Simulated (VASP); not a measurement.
Here is the system:

```
CELL_PARAMETERS angstrom
      2.16515    -3.75014     0.00000
      2.16515     3.75014     0.00000
      0.00000     0.00000     7.40816
ATOMIC_POSITIONS crystal
  Cd 0.00000 0.00000 0.00000
  I  0.33333 0.66667 0.23190
  I  0.66667 0.33333 0.76810
```

Level of theory: PBE GGA, VASP's PBE PAW potentials (set 64) (plane waves; VASP). Settings: 480 eV cut-off, 8×8×6 Γ-centred mesh, Gaussian smearing of 0.050 eV, potentials Cd I.

Without a dispersion term in the relaxation, distances and binding between the weakly bound layers, chains or molecules are unreliable, and so is what depends on them.

Each row applies one change to this cell, which was relaxed at other settings and keeps the small stress of the first row; at a fixed cut-off the stress holds a Pulay part, so it need not integrate to ΔE exactly. Stress is in GPa, positive when the cell is compressed.

| change | ΔE (meV/atom) | σxx | σyy | σzz | largest shear component, with its sign (GPa) |
|---|---|---|---|---|---|
| none | 0.0 | 0.12 | 0.12 | 0.19 | 0.00 |
| shear strain γ_xy = +0.5 % with the ions relaxed | 0.0 | 0.11 | 0.11 | 0.19 | -0.05 |
| shear strain γ_xy = -0.5 % with the ions relaxed | 0.0 | 0.11 | 0.11 | 0.19 | 0.05 |
| shear strain γ_xy = +1.0 % with the ions relaxed | 0.1 | 0.11 | 0.11 | 0.17 | -0.10 |
| shear strain γ_xy = -1.0 % with the ions relaxed | 0.1 | 0.11 | 0.11 | 0.17 | 0.10 |
| shear strain γ_xy = +1.5 % with the ions relaxed | 0.3 | 0.11 | 0.11 | 0.17 | -0.15 |
| shear strain γ_xy = -1.5 % with the ions relaxed | 0.3 | 0.11 | 0.11 | 0.17 | 0.15 |
| shear strain γ_xy = +2.0 % with the ions relaxed | 0.5 | 0.11 | 0.12 | 0.17 | -0.20 |
| shear strain γ_xy = -2.0 % with the ions relaxed | 0.5 | 0.11 | 0.12 | 0.17 | 0.20 |
| shear strain γ_xy = +2.5 % with the ions relaxed | 0.8 | 0.11 | 0.13 | 0.16 | -0.25 |
| shear strain γ_xy = -2.5 % with the ions relaxed | 0.8 | 0.11 | 0.13 | 0.16 | 0.25 |
| shear strain γ_xy = +3.0 % with the ions relaxed | 1.1 | 0.12 | 0.14 | 0.17 | -0.30 |
| shear strain γ_xy = -3.0 % with the ions relaxed | 1.1 | 0.12 | 0.14 | 0.17 | 0.30 |

Failed runs are left out, and for metals the shear rows, which the mesh's noise covers.

The compound is CdI2 in the 1T layered structure.
